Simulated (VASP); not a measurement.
Input:

```yaml
crystal:
  lattice:
    - [1.77740, -3.07854, 0.00000]
    - [1.77740, 3.07854, 0.00000]
    - [0.00000, 0.00000, 6.27710]
  atoms:
    - { symbol: Ti, position: [0.00000, 0.00000, 0.00000] }
    - { symbol: Se, position: [0.33333, 0.66667, 0.24286] }
    - { symbol: Se, position: [0.66667, 0.33333, 0.75714] }
```

Method: r2SCAN meta-GGA, VASP's PBE PAW potentials (set 64) (plane waves; VASP). Settings: 400 eV cut-off, 11×11×6 Γ-centred mesh, tetrahedra with Blöchl corrections, potentials Ti_sv Se.

For a metal the tetrahedron method with Blöchl corrections gives inexact stress and forces.

What does the run give for the energy per atom (σ→0), largest force, band gap (over mesh and band path) with the smallest direct gap where there is one?

* **band gap (over mesh and band path)**: none (metal, semimetal or under 0.01 eV)
* **energy per atom (σ→0)**: -1462.9 kJ/mol of atoms
* **largest force**: 0.050 eV/Å

The compound is TiSe2 in the 1T layered structure. It was relaxed first, which changed the volume by +5 %.
